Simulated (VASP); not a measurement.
## Y2MnRu3: the relaxed cell at several levels

How much does the cell of Y2MnRu3 depend on the functional? The levels: PBE, LDA, PBEsol and r2SCAN. The cell is invented: it takes the structure of a Materials Project entry for Y2CoRu3 (space group 166 there), with some of its atoms replaced by other elements, volume scaled by an estimate. It may not be a known or stable phase.

Calculated with VASP 6.6.1; PBE, spin-polarised from a ferromagnetic start; plane waves and PAW (Ru_pv, Y_sv, Mn_pv), in the first sound run; inputs show where later runs differ.

### Step 1. Starting point

Before any relaxation, the start is as follows. The structure is trigonal, space group R-3m (No. 166). The conventional cell has a = 5.335 Å, b = 5.335 Å, c = 12.963 Å, α = 90.00°, β = 90.00°, γ = 120.00°. Nearest to Ru lie 2 Mn at 2.65 Å and 4 Ru at 2.67 Å and 6 Y at 3.12 Å. Nearest to Y lie 9 Ru at 3.12 Å and 3 Mn at 3.13 Å and 4 Y at 3.23 to 3.27 Å. Nearest to Mn lie 6 Ru at 2.65 Å and 6 Y at 3.13 Å. It derives from Y2CoRu3. it takes the structure of a Materials Project entry for Y2CoRu3 (space group 166 there), with some of its atoms replaced by other elements, volume scaled by an estimate. Farther neighbours are not listed.

As a file:

```
Ru Y Mn
1.0
     2.66753    1.54010    4.32103
    -2.66753    1.54010    4.32103
     0.00000   -3.08020    4.32103
Ru Y Mn
3 2 1
Direct
  0.50000 0.00000 0.50000
  0.00000 0.50000 0.50000
  0.50000 0.50000 0.00000
  0.12443 0.12443 0.12443
  0.87557 0.87557 0.87557
  0.50000 0.50000 0.50000
```

### Step 2. Rough relaxation of the start cell

The start is only an estimate, so a cheap relaxation brings it near a minimum before any careful run. PBE, the usual starting point, adds the gradient of the density.

Input file INCAR:

```
SYSTEM = Y2MnRu3
PREC = Normal
ENCUT = 400
EDIFF = 1E-05
NELM = 60
ISMEAR = -1
SIGMA = 0.05
LREAL = .FALSE.
ALGO = Fast
GGA = PE
NBANDS = 50
ISPIN = 2
MAGMOM = 1 1 1 0 0 4
LMAXMIX = 4
LORBIT = 11
LWAVE = .FALSE.
LCHARG = .FALSE.
KPAR = 2
IBRION = 2
NSW = 40
ISIF = 3
EDIFFG = -0.04
```

Input file POSCAR:

```
Y2MnRu3
1.0
    2.6675280000      1.5400980000      4.3210320000
   -2.6675280000      1.5400980000      4.3210320000
    0.0000000000     -3.0801960000      4.3210320000
Ru Y Mn
3 2 1
Direct
    0.5000000000      0.0000000000      0.5000000000
    0.0000000000      0.5000000000      0.5000000000
    0.5000000000      0.5000000000      0.0000000000
    0.1244259900      0.1244259900      0.1244259900
    0.8755740100      0.8755740100      0.8755740100
    0.5000000000      0.5000000000      0.5000000000
```

Input file KPOINTS:

```
Automatic mesh
0
Gamma
4 4 4
0 0 0
```

PAW data sets: Ru_pv, Y_sv and Mn_pv (PBE family, release 64).

On the command line:

```bash
mpirun -np 2 vasp_std
```

What it wrote:

```text
[banner, memory and clock lines left out]
running    2 mpi-ranks, on    1 nodes
 distrk:  each k-point on    1 cores,    2 groups
 distr:  one band on    1 cores,    1 groups

 POSCAR found type information on POSCAR RuY Mn
 POSCAR found :  3 types and       6 ions
 LDA part: xc-table for (Slater+PW92), standard interpolation
 POSCAR, INCAR and KPOINTS ok, starting setup
 FFT: planning ... GRIDC
 FFT: planning ... GRID_SOFT
 FFT: planning ... GRID
 WAVECAR not read
 entering main loop
       N       E                     dE             d eps       ncg     rms          rms(c)
DAV:   1     0.734534732960E+03    0.73453E+03   -0.38097E+04  2640   0.140E+03
DAV:   2    -0.118060759607E+02   -0.74634E+03   -0.71898E+03  2740   0.454E+02
DAV:   3    -0.526941149628E+02   -0.40888E+02   -0.39045E+02  3824   0.989E+01
DAV:   4    -0.545773359786E+02   -0.18832E+01   -0.18634E+01  3324   0.163E+01
DAV:   5    -0.546274647658E+02   -0.50129E-01   -0.50106E-01  3562   0.280E+00    0.615E+01
RMM:   6    -0.762714000030E+02   -0.21644E+02   -0.11549E+02  2925   0.410E+01    0.579E+01
RMM:   7    -0.530767938846E+02    0.23195E+02   -0.19714E+01  2664   0.198E+01    0.354E+01
RMM:   8    -0.559753677631E+02   -0.28986E+01   -0.78857E+00  2745   0.128E+01    0.304E+01
RMM:   9    -0.511820001568E+02    0.47934E+01   -0.20997E+00  2794   0.652E+00    0.163E+01
RMM:  10    -0.507883076309E+02    0.39369E+00   -0.10012E+00  2914   0.412E+00    0.945E+00
RMM:  11    -0.507048271054E+02    0.83481E-01   -0.53675E-01  3096   0.250E+00    0.577E+00
RMM:  12    -0.508739657511E+02   -0.16914E+00   -0.30224E-01  3099   0.189E+00    0.574E+00
RMM:  13    -0.510367216307E+02   -0.16276E+00   -0.15690E-01  3225   0.999E-01    0.539E+00
RMM:  14    -0.510541451310E+02   -0.17424E-01   -0.25976E-01  3450   0.183E+00    0.182E+00
RMM:  15    -0.510640428237E+02   -0.98977E-02   -0.31135E-02  3160   0.648E-01    0.122E+00
RMM:  16    -0.510722229275E+02   -0.81801E-02   -0.13513E-02  3217   0.385E-01    0.860E-01
RMM:  17    -0.510753407173E+02   -0.31178E-02   -0.11212E-02  3232   0.319E-01    0.507E-01
RMM:  18    -0.510759540490E+02   -0.61333E-03   -0.37119E-03  3172   0.225E-01    0.335E-01
RMM:  19    -0.510771271079E+02   -0.11731E-02   -0.31880E-03  3295   0.192E-01    0.162E-01
RMM:  20    -0.510775197002E+02   -0.39259E-03   -0.12369E-03  3286   0.106E-01    0.118E-01
WARNING in EDDRMM: call to ZHEGV failed, returncode =   6  3     29
RMM:  21    -0.510778140770E+02   -0.29438E-03   -0.91960E-04  3119   0.968E-02    0.676E-02
RMM:  22    -0.510779212668E+02   -0.10719E-03   -0.40799E-04  3040   0.636E-02    0.737E-02
RMM:  23    -0.510779327111E+02   -0.11444E-04   -0.15925E-04  2708   0.366E-02    0.464E-02
RMM:  24    -0.510779308352E+02    0.18759E-05   -0.56214E-05  2279   0.209E-02
   1 F= -.51077931E+02 E0= -.51048805E+02  d E =-.510779E+02  mag=    -2.1209
 curvature:   0.00 expect dE= 0.000E+00 dE for cont linesearch  0.000E+00
 trial: gam= 0.00000 g(F)=  0.751E-03 g(S)=  0.177E-01 ort = 0.000E+00 (trialstep = 0.100E+01)
 search vector abs. value=  0.184E-01
 bond charge predicted
       N       E                     dE             d eps       ncg     rms          rms(c)
DAV:   1    -0.512275285120E+02   -0.14960E+00   -0.44485E+00  2750   0.111E+01    0.301E+00
RMM:   2    -0.511914578528E+02    0.36071E-01   -0.36515E-01  2674   0.287E+00    0.392E+00
RMM:   3    -0.511398419541E+02    0.51616E-01   -0.19019E-01  2700   0.216E+00    0.269E+00
RMM:   4    -0.510946345303E+02    0.45207E-01   -0.63213E-02  2834   0.127E+00    0.902E-01
RMM:   5    -0.510878179558E+02    0.68166E-02   -0.20332E-02  2945   0.682E-01    0.319E-01
RMM:   6    -0.510883973631E+02   -0.57941E-03   -0.74837E-03  3520   0.276E-01    0.272E-01
RMM:   7    -0.510884988445E+02   -0.10148E-03   -0.14301E-03  3505   0.118E-01    0.112E-01
RMM:   8    -0.510885506463E+02   -0.51802E-04   -0.50632E-04  3288   0.658E-02    0.617E-02
RMM:   9    -0.510885700089E+02   -0.19363E-04   -0.15342E-04  2710   0.345E-02    0.340E-02
RMM:  10    -0.510885753694E+02   -0.53605E-05   -0.44865E-05  2134   0.210E-02
   2 F= -.51088575E+02 E0= -.51059596E+02  d E =-.106445E-01  mag=    -2.1507
[... from here on, the cycles between the ionic steps are left out ...]
   3 F= -.51088780E+02 E0= -.51059822E+02  d E =-.108489E-01  mag=    -2.1539
   4 F= -.51088771E+02 E0= -.51059811E+02  d E =-.108402E-01  mag=    -2.1546
   5 F= -.51088771E+02 E0= -.51059834E+02  d E =0.430591E-07  mag=    -2.1402
   6 F= -.51089080E+02 E0= -.51060123E+02  d E =-.309432E-03  mag=    -2.1482
   7 F= -.51089094E+02 E0= -.51060160E+02  d E =-.323103E-03  mag=    -2.1479
[...]
WARNING in EDDRMM: call to ZHEGV failed, returncode =   6  3     32
   8 F= -.51089002E+02 E0= -.51060063E+02  d E =-.230854E-03  mag=    -2.1435
   9 F= -.51089050E+02 E0= -.51060105E+02  d E =-.278870E-03  mag=    -2.1450
  10 F= -.51089074E+02 E0= -.51060125E+02  d E =-.303033E-03  mag=    -2.1465
  11 F= -.51089082E+02 E0= -.51060132E+02  d E =-.310606E-03  mag=    -2.1471
  12 F= -.51089087E+02 E0= -.51060133E+02  d E =-.316045E-03  mag=    -2.1471
 curvature:  -0.03 expect dE=-0.113E-04 dE for cont linesearch -0.556E-05
 ZBRENT: accuracy reached
 trial: gam=-0.18038 g(F)=  0.207E-03 g(S)=  0.202E-03 ort = 0.525E-03 (trialstep = 0.941E+00)
 search vector abs. value=  0.265E-03
 bond charge predicted
       N       E                     dE             d eps       ncg     rms          rms(c)
DAV:   1    -0.510919097290E+02   -0.28223E-02   -0.58297E-02  2600   0.158E+00    0.620E-01
RMM:   2    -0.510911657234E+02    0.74401E-03   -0.20684E-02  2628   0.710E-01    0.630E-01
RMM:   3    -0.510894434934E+02    0.17222E-02   -0.27088E-03  2638   0.266E-01    0.215E-01
RMM:   4    -0.510892024825E+02    0.24101E-03   -0.56271E-04  2765   0.116E-01    0.139E-01
RMM:   5    -0.510890720110E+02    0.13047E-03   -0.31571E-04  2720   0.750E-02    0.669E-02
RMM:   6    -0.510890805201E+02   -0.85091E-05   -0.12091E-04  2805   0.334E-02    0.622E-02
RMM:   7    -0.510890815311E+02   -0.10111E-05   -0.17826E-05  1805   0.148E-02
  13 F= -.51089082E+02 E0= -.51060147E+02  d E =0.552195E-05  mag=    -2.1419
 trial-energy change:    0.000006  1 .order   -0.000126   -0.000296    0.000045
 step:   0.8168(harm=  0.8168)  dis= 0.00151  next Energy=   -51.089216 (dE=-0.129E-03)
 reached required accuracy - stopping structural energy minimisation
```

Run time: 3 min. Hardware: 2 MPI ranks of AMD EPYC 9R14 (Zen 4), shared host; peak memory 0.43 GiB.

The logs omit lines about the potential files and the build; timing stands in the text.

OUTCAR, selected parts (step 2):

```text
ion  position               nearest neighbor table
   1  0.500  0.000  0.500-   6 2.65   6 2.65   3 2.67   3 2.67   2 2.67   2 2.67   4 3.12   5 3.12
                             4 3.12   5 3.12   4 3.12   5 3.12
   2  0.000  0.500  0.500-   6 2.65   6 2.65   3 2.67   3 2.67   1 2.67   1 2.67   4 3.12   5 3.12
                             5 3.12   4 3.12   5 3.12   4 3.12
   3  0.500  0.500  0.000-   6 2.65   6 2.65   2 2.67   1 2.67   1 2.67   2 2.67   4 3.12   5 3.12
                             4 3.12   5 3.12   4 3.12   5 3.12
   4  0.124  0.124  0.124-   3 3.12   2 3.12   1 3.12   1 3.12   2 3.12   2 3.12   1 3.12   3 3.12
                             3 3.12   6 3.13   6 3.13   6 3.13   5 3.23   5 3.27   5 3.27   5 3.27
   5  0.876  0.876  0.876-   3 3.12   2 3.12   1 3.12   2 3.12   1 3.12   2 3.12   1 3.12   3 3.12
                             3 3.12   6 3.13   6 3.13   6 3.13   4 3.23   4 3.27   4 3.27   4 3.27
   6  0.500  0.500  0.500-   3 2.65   3 2.65   1 2.65   2 2.65   1 2.65   2 2.65   4 3.13   5 3.13
                             4 3.13   5 3.13   4 3.13   5 3.13

  LATTYP: Found a trigonal (rhomboedric) cell.
 ALAT       =     5.3064983770
 COS(alpha) =     0.4946038867

 Subroutine GETGRP returns: Found 12 space group operations
 (whereof 12 operations were pure point group operations)

The static configuration has the point symmetry D_3d.

 Found     13 irreducible k-points:

   k-points           NKPTS =     13   k-points in BZ     NKDIM =     13   number of bands    NBANDS=     50

   dimension x,y,z NGX =    28 NGY =   28 NGZ =   28
   dimension x,y,z NGXF=    56 NGYF=   56 NGZF=   56

   ENCUT  =  400.0 eV  29.40 Ry    5.42 a.u.   8.65  8.65  8.65*2*pi/ulx,y,z

   NELECT =      77.0000    total number of electrons

 k-points in reciprocal lattice and weights: Automatic mesh
   0.00000000  0.00000000  0.00000000       0.016
   0.25000000  0.00000000 -0.00000000       0.094
   0.50000000  0.00000000 -0.00000000       0.047
   0.25000000  0.25000000 -0.00000000       0.094
   0.50000000  0.25000000 -0.00000000       0.188
  -0.25000000  0.25000000  0.00000000       0.094
   0.50000000  0.50000000 -0.00000000       0.047
   0.25000000  0.25000000  0.25000000       0.031
   0.50000000  0.25000000  0.25000000       0.094
  -0.25000000  0.25000000  0.25000000       0.094
   0.50000000  0.50000000  0.25000000       0.094
  -0.25000000  0.50000000  0.25000000       0.094
   0.50000000  0.50000000  0.50000000       0.016

 average (electrostatic) potential at core
       1 -71.6882       2 -71.6882       3 -71.6882       4 -32.2035       5 -32.2035
       6 -66.8798

 E-fermi :   7.6486

 spin component 1
 k-point     1 :       0.0000    0.0000    0.0000
  band No.  band energies     occupation
    ...
     32       7.4057      0.99228
     33       7.4293      0.98770
     34       7.4293      0.98770
     35       7.5798      0.79818
     36       7.5798      0.79818
     37       7.6775      0.35918
     38       8.1792      0.00002
     39       8.1792      0.00002
     40       8.4723      0.00000
     41       8.7275      0.00000
    ...

 k-point     2 :       0.2500    0.0000   -0.0000
  band No.  band energies     occupation
    ...
     33       6.6938      1.00000
     34       6.9007      1.00000
     35       7.2853      0.99930
     36       7.4478      0.98230
     37       7.6010      0.72156
     38       7.8167      0.03352
     39       8.7405      0.00000
     40       8.7441      0.00000
     41       8.8465      0.00000
     42       8.9797      0.00000
    ...

 k-point     3 :       0.5000    0.0000   -0.0000
  band No.  band energies     occupation
    ...
     33       5.7698      1.00000
     34       6.0271      1.00000
     35       6.0272      1.00000
     36       7.0206      1.00000
     37       7.5439      0.89033
     38       7.7638      0.09076
     39       8.9327      0.00000
     40       8.9815      0.00000
     41       9.1286      0.00000
     42       9.2387      0.00000
    ...

 k-point     4 :       0.2500    0.2500   -0.0000
  band No.  band energies     occupation
    ...
     32       6.4832      1.00000
     33       6.7161      1.00000
     34       6.8706      1.00000
     35       7.3688      0.99630
     36       7.3803      0.99535
     37       7.7079      0.23376
     38       7.9441      0.00270
     39       7.9619      0.00190
     40       8.3775      0.00000
     41       8.6422      0.00000
    ...

 k-point     5 :       0.5000    0.2500   -0.0000
  band No.  band energies     occupation
    ...
     34       6.3370      1.00000
     35       6.4566      1.00000
     36       6.9253      1.00000
     37       7.2948      0.99915
     38       7.4941      0.95651
     39       8.2240      0.00001
     40       8.3039      0.00000
     41       8.9530      0.00000
     42       9.0681      0.00000
     43       9.3255      0.00000
    ...

 k-point     6 :      -0.2500    0.2500    0.0000
  band No.  band energies     occupation
    ...
     34       6.4402      1.00000
     35       6.5416      1.00000
     36       7.1849      0.99991
     37       7.3550      0.99719
     38       7.5776      0.80520
     39       8.4438      0.00000
     40       8.4674      0.00000
     41       8.7867      0.00000
     42       9.1757      0.00000
     43       9.4479      0.00000
    ...

  Total       -0.0974334     -0.0974334     -0.1077947      0.0000000      0.0000000     -0.0000000
  in kB       -1.4670011     -1.4670011     -1.6230058      0.0000000      0.0000000     -0.0000000
  external PRESSURE =      -1.5190027 kB  Pullay stress =       0.0000000 kB

  energy-cutoff  :      400.00
  volume of cell :      106.41
      direct lattice vectors                 reciprocal lattice vectors
     2.682387803  1.548677311  4.269276140     0.186401086  0.107618718  0.078077248
    -2.682387803  1.548677311  4.269276140    -0.186401086  0.107618718  0.078077248
    -0.000000000 -3.097354622  4.269276140     0.000000000 -0.215237436  0.078077248

 POSITION                                       TOTAL-FORCE (eV/Angst)
 -----------------------------------------------------------------------------------
      1.34119     -0.77434      4.26928         0.000000     -0.000000     -0.000000
     -1.34119     -0.77434      4.26928         0.000000      0.000000     -0.000000
     -0.00000      1.54868      4.26928         0.000000      0.000000     -0.000000
     -0.00000      0.00000      1.59151        -0.000000     -0.000000      0.024380
     -0.00000      0.00000     11.21632         0.000000     -0.000000     -0.024380
     -0.00000      0.00000      6.40391        -0.000000      0.000000     -0.000000
 -----------------------------------------------------------------------------------
    total drift:                               -0.000000     -0.000000      0.000000

  FREE ENERGIE OF THE ION-ELECTRON SYSTEM (eV)
  ---------------------------------------------------
  free  energy   TOTEN  =       -51.0890815311 eV

  energy  without entropy=      -51.0312124894  energy(sigma->0) =      -51.06014701

 reached required accuracy - stopping structural energy minimisation

 total charge
# of ion       s       p       d       f       tot
--------------------------------------------------
    1        0.419   6.213   5.990   0.000  12.622
    2        0.419   6.213   5.990   0.000  12.622
    3        0.419   6.213   5.990   0.000  12.622
    4        2.252   6.429   1.073   0.044   9.798
    5        2.252   6.429   1.073   0.044   9.798
    6        0.385   6.273   4.994   0.000  11.652
--------------------------------------------------
tot          6.147  37.770  25.109   0.088  69.114

 magnetization (x)
# of ion       s       p       d       f       tot
--------------------------------------------------
    1        0.006   0.014   0.200   0.000   0.219
    2        0.006   0.014   0.200   0.000   0.219
    3        0.006   0.014   0.200   0.000   0.219
    4        0.012   0.016   0.060  -0.001   0.087
    5        0.012   0.016   0.060  -0.001   0.087
    6       -0.024  -0.039  -2.896   0.000  -2.959
--------------------------------------------------
tot          0.016   0.035  -2.175  -0.002  -2.126

[... 6 further parts left out ...]
```

The magnetic state follows from one typed start and may not be the lowest. The k-mesh is coarse for a metal. LASPH is off, so gradient terms of the non-spherical density inside the spheres are left out; for open d or f shells this can shift gaps and moments. This relaxation is a rough one on cheap settings, only to bring the start near its minimum. The run keeps the 12 symmetry operations of its start, so it cannot find a distortion of lower symmetry.

Step by step:

```
step  energy less that of the first step (eV)  largest force (eV/Å)  pressure (GPa)  volume (Å³)
   1                                   0.0000                0.0882           -0.24       106.51
   2                                  -0.0106                0.0294            0.20       106.10
   3                                  -0.0108                0.0495            0.26       106.03
   4                                  -0.0108                0.0535            0.30       106.02
   5                                  -0.0108                0.0395           -0.37       106.52
   6                                  -0.0111                0.0463           -0.03       106.26
   7                                  -0.0112                0.0473            0.09       106.27
   8                                  -0.0111                0.0433           -0.13       106.39
   9                                  -0.0111                0.0437           -0.28       106.35
  10                                  -0.0111                0.0449           -0.21       106.30
  11                                  -0.0112                0.0456           -0.12       106.29
  12                                  -0.0112                0.0464            0.13       106.28
  13                                  -0.0112                0.0244           -0.15       106.41
```

```
conventional cell, symmetrised  before   after  change
                         a (Å)   5.335   5.365  +0.6 %
                         b (Å)   5.335   5.365  +0.6 %
                         c (Å)  12.963  12.808  -1.2 %
              volume (Å³/atom)   17.75   17.74  -0.1 %
```

Final coordinates:

```xyz
6
Lattice="2.6824 1.5487 4.2693 -2.6824 1.5487 4.2693 0.0000 -3.0974 4.2693" Properties=species:S:1:pos:R:3 pbc="T T T"
Ru    1.3412   -0.7743    4.2693
Ru   -1.3412   -0.7743    4.2693
Ru    0.0000    1.5487    4.2693
Y     0.0000    0.0000    1.5915
Y     0.0000    0.0000   11.2163
Mn    0.0000    0.0000    6.4039
```

This step gave:

```yaml
electrons: 77
bands: 50
irreducible_k_points: 13
symmetry_operations: 12
free_energy_toten: -51.0891 eV
energy_at_zero_smearing: -51.0601 eV
fermi_energy: 7.649 eV
pressure: -0.1519 GPa
moment_of_the_cell_from_the_last_line_of_the_log: -2.142 μB
metallic: yes
scf_cycles_over_all_ionic_steps: 99
```

Spin moment in the PAW sphere by atom:

```
atom  spin moment in the PAW sphere (μB)
 Ru1                                0.22
 Ru2                                0.22
 Ru3                                0.22
  Y4                                0.09
  Y5                                0.09
 Mn6                               -2.96
```

It ends with a largest force of 0.024 eV/Å and a pressure of -0.15 GPa.

(Continued in part 2 of 4.)

[Lines on the potential files, build, host, timing and source positions are cut from VASP's logs without a mark.]

[Logs are printed without paths, hosts, clocks, repeated set-up lines and the standing remarks that a program may print on its own settings, such as how far it seeks lower states.]

[Hosts, paths, dates, database ids (printed as entryN), source tags and the programs' standing remarks are cut or masked in the printed files.]

[A measured line is paired with the nearest computed mode of its activity, which favours agreement.]

[In band tables of VASP the shares of atoms and orbitals are scaled to a sum of 1 inside the atoms' spheres.]
